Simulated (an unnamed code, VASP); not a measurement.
## H49C25S10N15O22F10 in two plane-wave programs

Wanted: the spread between two codes on one cell, functional and k mesh. Of the first pair: The cell is taken from a series of runs on this material, whose earlier steps may have relaxed, scaled, displaced or heated it; both programs get it as it stands.

Program: the unnamed code. Level of theory: plane waves, with VASP 6.6.1 beside it; PBE with D3(BJ). Results are calculated unless marked as measured.

## (1) The starting structure

The cell holds 131 atoms: 25 C, 15 N, 49 H, 10 S, 22 O and 10 F. Cell: a = 11.686 Å, b = 11.686 Å, c = 11.686 Å, α = 90.0°, β = 90.0°, γ = 90.0°.

## (2) VASP: single point, PBE with D3(BJ), pair 1

With cell and atoms fixed, the geometry can't cause a difference; cores, projectors, grids and the points listed under the comparison can.

Lines of VASP's logs that name or quote its potential files are left out.

INCAR reads:

```
SYSTEM = H49C25S10N15O22F10
PREC = Accurate
ENCUT = 600
EDIFF = 1E-06
NELM = 120
ISMEAR = 0
SIGMA = 0.01
LREAL = Auto
ALGO = Normal
GGA = PE
IVDW = 12
NBANDS = 336
LORBIT = 11
LWAVE = .FALSE.
LCHARG = .FALSE.
ISIF = 2
LASPH = .TRUE.
GGA_COMPAT = .FALSE.
EFERMI = MIDGAP
NCORE = 4
```

POSCAR reads:

```
H49C25S10N15O22F10
1.0
   11.6859200000      0.0000000000      0.0000000000
    0.0000000000     11.6859200000      0.0000000000
    0.0000000000      0.0000000000     11.6859200000
C N H S O F
25 15 49 10 22 10
Direct
    0.6073400000      0.8147800000      0.9355500000
    0.6802500000      0.7953400000      0.1386200000
    0.6435800000      0.8324900000      0.2432100000
    0.4749400000      0.9502900000      0.3121400000
    0.5249300000      0.9002200000      0.1119800000
    0.9807000000      0.1786100000      0.9255100000
    0.9191700000      0.9746400000      0.8862800000
    0.9365400000      0.8718200000      0.9391200000
    0.0385500000      0.8070600000      0.1182500000
    0.0289000000      0.0048100000      0.0385200000
    0.2753300000      0.3988000000      0.3792900000
    0.2078400000      0.4016500000      0.5846900000
    0.1871800000      0.4853100000      0.6638100000
    0.1973500000      0.7010500000      0.6654400000
    0.2397200000      0.5696000000      0.5022800000
    0.4437300000      0.0850300000      0.6557900000
    0.5654700000      0.2573800000      0.6083100000
    0.5757300000      0.3658800000      0.6512400000
    0.4783300000      0.4769600000      0.8099800000
    0.4373900000      0.2778800000      0.7465400000
    0.9327300000      0.5172200000      0.2927900000
    0.8980900000      0.3610300000      0.4374700000
    0.8762000000      0.2463300000      0.4319100000
    0.8666200000      0.0998000000      0.2737900000
    0.9044900000      0.3091600000      0.2554500000
    0.6046300000      0.8378800000      0.0582800000
    0.5467200000      0.8978100000      0.2244400000
    0.9776900000      0.0558100000      0.9491400000
    0.0045600000      0.8926200000      0.0337600000
    0.2397700000      0.4561000000      0.4847100000
[... 95 atom lines left out ...]
    0.8301900000      0.4082200000      0.0106300000
    0.9464100000      0.4274900000      0.7768400000
    0.6441500000      0.6476000000      0.5013100000
    0.8208900000      0.8591400000      0.5344000000
    0.6801300000      0.2278400000      0.8700600000
    0.5694100000      0.1956700000      0.2398200000
```

KPOINTS reads:

```
Automatic mesh
0
Gamma
1 1 1
0 0 0
```

Potentials, in the order of the species: C, N, H, S, O and F (PBE family, release 64).

Command:

```bash
> mpirun -np 16 vasp_gam
```

Numbers of over 12 decimals in the logs are rounded to 6 here.

The program printed:

```text
[banner, memory and clock lines left out]
running   16 mpi-ranks, on    1 nodes
[...]
LDA part: xc-table for (Slater+PW92), standard interpolation
 POSCAR, INCAR and KPOINTS ok, starting setup
[...]
entering main loop
       N       E                     dE             d eps       ncg     rms          rms(c)
DAV:   1     0.455861718970E+04    0.45586E+04   -0.29241E+05   696   0.153E+03
DAV:   2    -0.361824540540E+03   -0.49204E+04   -0.47165E+04   832   0.353E+02
DAV:   3    -0.825683750719E+03   -0.46386E+03   -0.45981E+03   816   0.115E+02
DAV:   4    -0.836325066526E+03   -0.10641E+02   -0.10567E+02   840   0.188E+01
[...]
DAV:  18    -0.759312652742E+03    0.31040E-05   -0.59215E-06   776   0.824E-03    0.444E-03
DAV:  19    -0.759312651574E+03    0.11685E-05   -0.13675E-06   632   0.462E-03    0.231E-03
DAV:  20    -0.759312651032E+03    0.54182E-06   -0.65822E-07   520   0.322E-03
   1 F= -.76768799E+03 E0= -.76768799E+03  d E =0.000000E+00
```

Hardware: 16 MPI ranks of AMD EPYC 9R14 (Zen 4), shared host.

Parts of OUTCAR (step 2):

```text
  FREE ENERGIE OF THE ION-ELECTRON SYSTEM (eV)
  ---------------------------------------------------
  free  energy   TOTEN  =      -767.6879901518 eV

  energy  without entropy=     -767.6879901518  energy(sigma->0) =     -767.68799015
```

The run ends at a pressure of -0.51 GPa, with forces up to 0.31 eV/Å.

## (3) the unnamed code: single point, PBE with D3(BJ), pair 1

The unnamed code runs on its default PAW (the set named soft_2) files.

The same cell, functional and mesh now go to the unnamed code, which takes its cutoff from its data sets.

input.yaml reads:

```yaml
crystal:
  lattice:
    - [11.68592, 0.0, 0.0]
    - [0.0, 11.68592, 0.0]
    - [0.0, 0.0, 11.68592]
  atoms:
    - { symbol: C, position: [0.60734, 0.81478, 0.93555] }
    - { symbol: "N", position: [0.60463, 0.83788, 0.05828] }
    - { symbol: C, position: [0.68025, 0.79534, 0.13862] }
    - { symbol: C, position: [0.64358, 0.83249, 0.24321] }
    - { symbol: "N", position: [0.54672, 0.89781, 0.22444] }
    - { symbol: C, position: [0.47494, 0.95029, 0.31214] }
    - { symbol: C, position: [0.52493, 0.90022, 0.11198] }
    - { symbol: H, position: [0.53425, 0.85683, 0.89545] }
    - { symbol: H, position: [0.60235, 0.72243, 0.92156] }
    - { symbol: H, position: [0.68576, 0.84911, 0.89781] }
    - { symbol: H, position: [0.75084, 0.7405, 0.11432] }
    - { symbol: H, position: [0.67473, 0.81635, 0.32886] }
    - { symbol: H, position: [0.43526, 0.88318, 0.36395] }
    - { symbol: H, position: [0.40987, 0.00214, 0.26979] }
    - { symbol: H, position: [0.5279, 0.00439, 0.36706] }
    - { symbol: H, position: [0.45505, 0.94549, 0.07173] }
    - { symbol: C, position: [0.9807, 0.17861, 0.92551] }
    - { symbol: "N", position: [0.97769, 0.05581, 0.94914] }
    - { symbol: C, position: [0.91917, 0.97464, 0.88628] }
    - { symbol: C, position: [0.93654, 0.87182, 0.93912] }
    - { symbol: "N", position: [0.00456, 0.89262, 0.03376] }
    - { symbol: C, position: [0.03855, 0.80706, 0.11825] }
    - { symbol: C, position: [0.0289, 0.00481, 0.03852] }
    - { symbol: H, position: [0.04924, 0.21703, 0.9763] }
    - { symbol: H, position: [0.89794, 0.21647, 0.9477] }
    - { symbol: H, position: [0.99688, 0.19204, 0.8344] }
    - { symbol: H, position: [0.87199, 0.99587, 0.80945] }
    - { symbol: H, position: [0.90986, 0.78593, 0.91663] }
    - { symbol: H, position: [0.05344, 0.72603, 0.07413] }
    - { symbol: H, position: [0.96963, 0.7958, 0.18103] }
    - { symbol: H, position: [0.11607, 0.83538, 0.16186] }
    - { symbol: H, position: [0.08011, 0.0492, 0.10246] }
    - { symbol: C, position: [0.27533, 0.3988, 0.37929] }
    - { symbol: "N", position: [0.23977, 0.4561, 0.48471] }
    - { symbol: C, position: [0.20784, 0.40165, 0.58469] }
    - { symbol: C, position: [0.18718, 0.48531, 0.66381] }
    - { symbol: "N", position: [0.20779, 0.58898, 0.61089] }
    - { symbol: C, position: [0.19735, 0.70105, 0.66544] }
    - { symbol: C, position: [0.23972, 0.5696, 0.50228] }
    - { symbol: H, position: [0.26694, 0.4584, 0.30786] }
    - { symbol: H, position: [0.22144, 0.32362, 0.365] }
    - { symbol: H, position: [0.36446, 0.37115, 0.3871] }
    - { symbol: H, position: [0.20153, 0.30923, 0.59085] }
    - { symbol: H, position: [0.15861, 0.4799, 0.75165] }
    - { symbol: H, position: [0.10931, 0.71255, 0.69527] }
    - { symbol: H, position: [0.21985, 0.76702, 0.60337] }
    - { symbol: H, position: [0.25643, 0.7054, 0.73815] }
    - { symbol: H, position: [0.26327, 0.63376, 0.43962] }
    - { symbol: C, position: [0.44373, 0.08503, 0.65579] }
    - { symbol: "N", position: [0.47868, 0.2044, 0.66863] }
    - { symbol: C, position: [0.56547, 0.25738, 0.60831] }
    - { symbol: C, position: [0.57573, 0.36588, 0.65124] }
    - { symbol: "N", position: [0.49516, 0.37667, 0.73699] }
    - { symbol: C, position: [0.47833, 0.47696, 0.80998] }
    - { symbol: C, position: [0.43739, 0.27788, 0.74654] }
    - { symbol: H, position: [0.50471, 0.03044, 0.70132] }
    - { symbol: H, position: [0.4416, 0.06359, 0.56485] }
    - { symbol: H, position: [0.35788, 0.07485, 0.69129] }
    - { symbol: H, position: [0.61343, 0.21205, 0.54329] }
    - { symbol: H, position: [0.63449, 0.43456, 0.63043] }
    - { symbol: H, position: [0.52935, 0.54725, 0.77558] }
    - { symbol: H, position: [0.50611, 0.45736, 0.89721] }
    - { symbol: H, position: [0.38764, 0.49962, 0.8108] }
    - { symbol: H, position: [0.37023, 0.26071, 0.80809] }
    - { symbol: C, position: [0.93273, 0.51722, 0.29279] }
    - { symbol: "N", position: [0.91573, 0.39825, 0.32671] }
    - { symbol: C, position: [0.89809, 0.36103, 0.43747] }
    - { symbol: C, position: [0.8762, 0.24633, 0.43191] }
    - { symbol: "N", position: [0.88035, 0.21596, 0.31776] }
    - { symbol: C, position: [0.86662, 0.0998, 0.27379] }
    - { symbol: C, position: [0.90449, 0.30916, 0.25545] }
    - { symbol: H, position: [0.99937, 0.55513, 0.34669] }
    - { symbol: H, position: [0.8515, 0.56285, 0.30344] }
    - { symbol: H, position: [0.96038, 0.51996, 0.20353] }
    - { symbol: H, position: [0.89843, 0.41943, 0.50946] }
    - { symbol: H, position: [0.8592, 0.18382, 0.49811] }
    - { symbol: H, position: [0.94922, 0.05555, 0.27739] }
    - { symbol: H, position: [0.83377, 0.10361, 0.18624] }
    - { symbol: H, position: [0.80499, 0.05528, 0.32834] }
    - { symbol: H, position: [0.91226, 0.3128, 0.1634] }
    - { symbol: "N", position: [0.31295, 0.55329, 0.03188] }
    - { symbol: S, position: [0.31633, 0.65539, 0.1225] }
    - { symbol: O, position: [0.24654, 0.64163, 0.22381] }
    - { symbol: O, position: [0.31761, 0.76518, 0.06604] }
    - { symbol: F, position: [0.44513, 0.63766, 0.16581] }
    - { symbol: S, position: [0.20806, 0.47213, 0.01359] }
    - { symbol: O, position: [0.14371, 0.4377, 0.11418] }
    - { symbol: O, position: [0.23735, 0.3855, 0.93062] }
    - { symbol: F, position: [0.11734, 0.55369, 0.94596] }
    - { symbol: "N", position: [0.07424, 0.03677, 0.48567] }
    - { symbol: S, position: [0.19002, 0.02307, 0.4154] }
    - { symbol: O, position: [0.27157, 0.11529, 0.42512] }
    - { symbol: O, position: [0.16226, 0.97783, 0.30425] }
    - { symbol: F, position: [0.2542, 0.91662, 0.48047] }
    - { symbol: S, position: [0.07252, 0.07023, 0.61713] }
    - { symbol: O, position: [0.95713, 0.10021, 0.64841] }
    - { symbol: O, position: [0.16571, 0.14018, 0.65944] }
    - { symbol: F, position: [0.09453, 0.94802, 0.6794] }
    - { symbol: "N", position: [0.7626, 0.51881, 0.83971] }
    - { symbol: S, position: [0.77661, 0.53146, 0.97325] }
    - { symbol: O, position: [0.66399, 0.53245, 0.02393] }
    - { symbol: O, position: [0.86042, 0.61241, 0.01537] }
    - { symbol: F, position: [0.83019, 0.40822, 0.01063] }
    - { symbol: S, position: [0.86527, 0.53835, 0.75253] }
    - { symbol: O, position: [0.93883, 0.63496, 0.77409] }
    - { symbol: O, position: [0.82202, 0.51967, 0.63869] }
    - { symbol: F, position: [0.94641, 0.42749, 0.77684] }
    - { symbol: "N", position: [0.60541, 0.85467, 0.52879] }
    - { symbol: S, position: [0.56915, 0.7336, 0.57914] }
    - { symbol: O, position: [0.45275, 0.71097, 0.54469] }
    - { symbol: O, position: [0.60401, 0.70892, 0.69498] }
    - { symbol: F, position: [0.64415, 0.6476, 0.50131] }
    - { symbol: S, position: [0.70869, 0.92975, 0.57483] }
    - { symbol: O, position: [0.72002, 0.93917, 0.69725] }
    - { symbol: O, position: [0.71081, 0.03278, 0.50621] }
    - { symbol: F, position: [0.82089, 0.85914, 0.5344] }
    - { symbol: "N", position: [0.56601, 0.2627, 0.03516] }
    - { symbol: S, position: [0.61905, 0.15527, 0.96921] }
    - { symbol: O, position: [0.53663, 0.08424, 0.91056] }
    - { symbol: O, position: [0.71195, 0.09966, 0.02913] }
    - { symbol: F, position: [0.68013, 0.22784, 0.87006] }
    - { symbol: S, position: [0.48412, 0.24466, 0.14044] }
    - { symbol: O, position: [0.39942, 0.15436, 0.1293] }
    - { symbol: O, position: [0.44795, 0.35428, 0.18355] }
    - { symbol: F, position: [0.56941, 0.19567, 0.23982] }
    - { symbol: O, position: [0.15119, 0.20276, 0.17586] }
    - { symbol: H, position: [0.23158, 0.17994, 0.17327] }
    - { symbol: H, position: [0.15269, 0.283, 0.15197] }
    - { symbol: O, position: [0.66526, 0.48148, 0.26571] }
    - { symbol: H, position: [0.59296, 0.44427, 0.28263] }
    - { symbol: H, position: [0.65644, 0.5005, 0.18474] }
kpoints:
  mp_grid: { grid: [1, 1, 1] }
hamiltonian:
  xc: pbe
  dispersion: d3bj
scf:
  occupations: { method: fixed }
output:
  forces: true
  stress: true
  populations: true
  dos:
    method: { smearing: { sigma: 0.08 } }
    de: 0.1
    projected: { site_lists: { C: [C], F: [F], H: [H], "N": ["N"], O: [O] } }
  eigenvalues: true
  write_density: true
  write_potential: true
  volumetric_format: npy
  elf: true
```

Command:

```bash
> dft run input.yaml --threads 4 --pin off --max-ram 8192MiB --backend cpu --events-out ev --progress --plain --runs-dir out
```

The program printed:

```text
Engine: dft, x86_64-unknown-linux-gnu
Pseudopotentials: kind: paw
Pseudopotential: C, paw, valence charge 4, recommended cutoff 420 eV (normal), C.paw
Pseudopotential: N, paw, valence charge 5, recommended cutoff 420 eV (normal), N.paw
Pseudopotential: H, paw, valence charge 1, recommended cutoff 420 eV (normal), H.paw
Pseudopotential: S, paw, valence charge 6, recommended cutoff 420 eV (normal), S.paw
Pseudopotential: O, paw, valence charge 6, recommended cutoff 420 eV (normal), O.paw
Pseudopotential: F, paw, valence charge 7, recommended cutoff 420 eV (normal), F.paw
Functional definition: PBE
  parameter kappa = 0.804
  parameter beta = 0.066725
  exchange = pbe_x(kappa = kappa, mu = beta*pi^2/3)
  correlation = pbe_c(beta = beta)
Crystal: 131 atoms, lattice volume = 1595.838 Å³
Basis set: ecut = 420 eV, 31343 PW (Γ), exchange–correlation on 160×160×160 points (8 copies of the dense FFT grid, shifted against one another)
Bands: 374, of which v1, the nominal top of the filled ones, is band 243 counted from 1 (242 counted from 0)
Symmetry: 1 space group operations
Space group: P1 (ITA 1), of the structure as read, at distance tolerance 1.2e-4 Å
k-points: 1
Non-local potential: C, projectors of the file, l = 0: 2, l = 1: 2, l = 2: 1
Non-local potential: N, projectors of the file, l = 0: 2, l = 1: 2, l = 2: 1
Non-local potential: H, projectors of the file, l = 0: 2, l = 1: 1
Non-local potential: S, projectors of the file, l = 0: 2, l = 1: 2, l = 2: 2
Non-local potential: O, projectors of the file, l = 0: 2, l = 1: 2, l = 2: 1
Non-local potential: F, projectors of the file, l = 0: 2, l = 1: 2, l = 2: 1
PAW form: soft (Blöchl's): semilocal exchange-correlation on the pseudo side does not see the compensation charge
PAW one-centre angular grid: C, 110 points (default); XC on 64 Gauss nodes
PAW one-centre angular grid: N, 110 points (default); XC on 64 Gauss nodes
PAW one-centre angular grid: H, 110 points (default); XC on 64 Gauss nodes
PAW one-centre angular grid: S, 110 points (default); XC on 64 Gauss nodes
PAW one-centre angular grid: O, 110 points (default); XC on 64 Gauss nodes
PAW one-centre angular grid: F, 110 points (default); XC on 64 Gauss nodes
Initial density: superposition of atomic densities (neutral atoms: chi_scale 0, normalization atom), corrected by the library's trained network
Initial wavefunctions: pseudopotential atomic-orbital guess
Functional: x = pbe(κ = 0.804, μ = 0.219515), c = pbe(β = 0.066725)
SCF iter   1: F=—  HF=-42393.619781 eV  |F-HF|=—  |Δ(HF+E_count)|=         —  Δρ=5.24e-3  dr2=4.87e-1  ethr=1.77e-3  ⟨swp⟩=4.0  Hψ=1426  notcnv=0  defer=127
preconditioner: auto → Resta (q_TF=auto, 2.238 Å⁻¹)  ε∞=2.6  [insulator: Δε(μ)=4.506 eV  Ē_g=15.948 eV  n_scr=304 (ndim 8)  ℏωp=20.1 eV  f_vac=0.260  ε∞_Penn≈2.6]
SCF iter   2: F=—  HF=-42393.468691 eV  |F-HF|=—  |Δ(HF+E_count)|=   1.51e-1  Δρ=2.66e-3  dr2=1.07e-1  ethr=1.00e-4  ⟨swp⟩=2.0  Hψ=609  notcnv=0  defer=129
SCF iter   3: F=—  HF=-42393.484618 eV  |F-HF|=—  |Δ(HF+E_count)|=   1.59e-2  Δρ=1.41e-3  dr2=3.39e-2  ethr=2.21e-5  ⟨swp⟩=2.0  Hψ=489  notcnv=0  defer=129
SCF iter   4: F=—  HF=-42393.481254 eV  |F-HF|=—  |Δ(HF+E_count)|=   3.36e-3  Δρ=4.50e-4  dr2=3.81e-3  ethr=6.98e-6  ⟨swp⟩=2.0  Hψ=488  notcnv=0  defer=129
SCF iter   5: F=—  HF=-42393.480924 eV  |F-HF|=—  |Δ(HF+E_count)|=   3.30e-4  Δρ=2.36e-4  dr2=9.00e-4  ethr=7.83e-7  ⟨swp⟩=2.0  Hψ=479  notcnv=0  defer=129
SCF iter   6: F=—  HF=-42393.480812 eV  |F-HF|=—  |Δ(HF+E_count)|=   1.12e-4  Δρ=7.77e-5  dr2=9.98e-5  ethr=1.85e-7  ⟨swp⟩=2.0  Hψ=471  notcnv=0  defer=126
SCF iter   7: F=—  HF=-42393.480403 eV  |F-HF|=—  |Δ(HF+E_count)|=   4.09e-4  Δρ=3.62e-5  dr2=1.91e-5  ethr=2.05e-8  ⟨swp⟩=2.0  Hψ=612  notcnv=0  defer=126
SCF iter   8: F=—  HF=-42393.480401 eV  |F-HF|=—  |Δ(HF+E_count)|=   2.40e-6  Δρ=1.33e-5  dr2=2.41e-6  ethr=3.94e-9  ⟨swp⟩=2.0  Hψ=485  notcnv=0  defer=126
SCF iter   9: F=—  HF=-42393.480401 eV  |F-HF|=—  |Δ(HF+E_count)|=   3.09e-7  Δρ=4.88e-6  dr2=4.28e-7  ethr=4.96e-10  ⟨swp⟩=2.0  Hψ=485  notcnv=0  defer=126
SCF iter  10: F=-42393.480401 eV  HF=-42393.480401 eV  |F-HF|=7.01e-8  |Δ(HF+E_count)|=   8.86e-8  Δρ=2.08e-6  dr2=8.34e-8  ethr=2.06e-11  ⟨swp⟩=20.0  Hψ=3603  notcnv=0
SCF 1 converged in 10 iterations: F = -42393.480401 eV  dr2 = 8.34e-8
  greatest PAW one-centre occupation: 0.936 electrons in one spin orbital (limit 2), on the F atom at site 84 (counted from 0), in its partial waves of l = 0
[...]
atom  98  F      0.00163502     0.00410810    -0.00271394
  atom  99  N     -0.00149809    -0.00089785     0.01562158
  atom 100  S      0.01541850     0.01860838     0.00448316
  atom 101  O     -0.01432684    -0.00578134    -0.00227236
  atom 102  O     -0.00786553    -0.00812867    -0.00654035
  atom 103  F      0.00345105     0.00746661    -0.00330509
  atom 104  S      0.00458086     0.01181075    -0.00741662
  atom 105  O     -0.00184043    -0.00100850    -0.00110999
  atom 106  O      0.00308471    -0.00378501    -0.00186810
  atom 107  F      0.01030124    -0.00964840     0.00232233
  atom 108  N     -0.00040418     0.00774833    -0.01404860
  atom 109  S     -0.00194808    -0.01383604     0.02649403
  atom 110  O      0.00048380     0.00374003     0.00046937
  atom 111  O     -0.01094286     0.00043610    -0.00846733
  atom 112  F      0.00358224    -0.00066922    -0.01156171
  atom 113  S      0.00301612    -0.01686309     0.01318087
  atom 114  O     -0.00110676     0.00691118     0.00082333
  atom 115  O     -0.00293485    -0.00166908    -0.00207559
  atom 116  F     -0.00294281     0.00487460    -0.00411415
  atom 117  N     -0.00243956     0.00220911     0.00384458
  atom 118  S      0.00559256    -0.00593009     0.00325101
  atom 119  O     -0.00363341    -0.00223646    -0.00497953
  atom 120  O     -0.00300668     0.00451654    -0.00127621
  atom 121  F      0.00109450    -0.00044729    -0.00131344
  atom 122  S     -0.01234196     0.01051549     0.01657871
  atom 123  O      0.00072651     0.00150360    -0.00146926
  atom 124  O      0.00401392    -0.00809323    -0.00643827
  atom 125  F      0.00296856    -0.00504378    -0.00038107
  atom 126  O      0.00726155    -0.00228625    -0.00143444
  atom 127  H     -0.00439059     0.00300029    -0.00041553
  atom 128  H      0.00466316     0.00905228    -0.00069374
  atom 129  O      0.00276984     0.00489348     0.00195569
  atom 130  H     -0.00456546     0.00053311    -0.00532682
  atom 131  H     -0.00042088    -0.00774762     0.00715679
  max |Σ_I F_I| component: 8.95e-5 eV/Å
--- Stress (GPa, compression-positive) ---
       -0.122613      -0.048337      -0.073939
       -0.048337      -0.030829      -0.067316
       -0.073939      -0.067316       0.079706
  P = ⅓ Tr σ = -0.0246 GPa (-0.246 kbar)
--- Band table (eV) ---
  k-point 0: bands = [... 239 lower, -0.5726, -0.5095, -0.4704, -0.3255, 4.1838, 4.3690, 4.3847, 4.4875, ... 127 higher]
--- Löwdin populations: 131 sites ---
  site symbol       q [e]
     0      C      4.3388
     1      N      4.9354
     2      C      4.0633
     3      C      4.0650
     4      N      4.9386
     5      C      4.3437
     6      C      3.9157
     7      H      0.7679
     8      H      0.7770
     9      H      0.7736
    10      H      0.7729
    11      H      0.7609
    12      H      0.7726
    13      H      0.7751
    14      H      0.7779
    15      H      0.7412
    16      C      4.3471
    17      N      4.9388
    18      C      4.0501
    19      C      4.0693
    20      N      4.9449
    21      C      4.3427
    22      C      3.9397
    23      H      0.7771
[...]
123      O      6.7067
   124      F      7.4280
   125      O      6.7345
   126      H      0.6003
   127      H      0.6151
   128      O      6.7446
   129      H      0.5929
   130      H      0.6063
  spilling = 0.017699 (of n_electrons = 486.000000)
```

Elapsed: 13 s, on 4 threads of Intel Xeon Platinum 8559C (Emerald Rapids), shared host; peak memory 2.1 GiB.

Reading the cycles: dr2 is the Hartree energy of the density residual (eV), the measure of convergence; HF is the Harris–Foulkes estimate of the energy, which meets the free energy F at convergence.

[end of part 1 of 2]

[Lines on the potential files, build, host, timing and source positions are cut from VASP's logs without a mark.]

[Logs are printed without paths, hosts, clocks, repeated set-up lines and the standing remarks that a program may print on its own settings, such as how far it seeks lower states.]

[Hosts, paths, dates, database ids (printed as entryN), source tags and the programs' standing remarks are cut or masked in the printed files.]

[VASP runs that did not converge can be left out without a line of their own.]
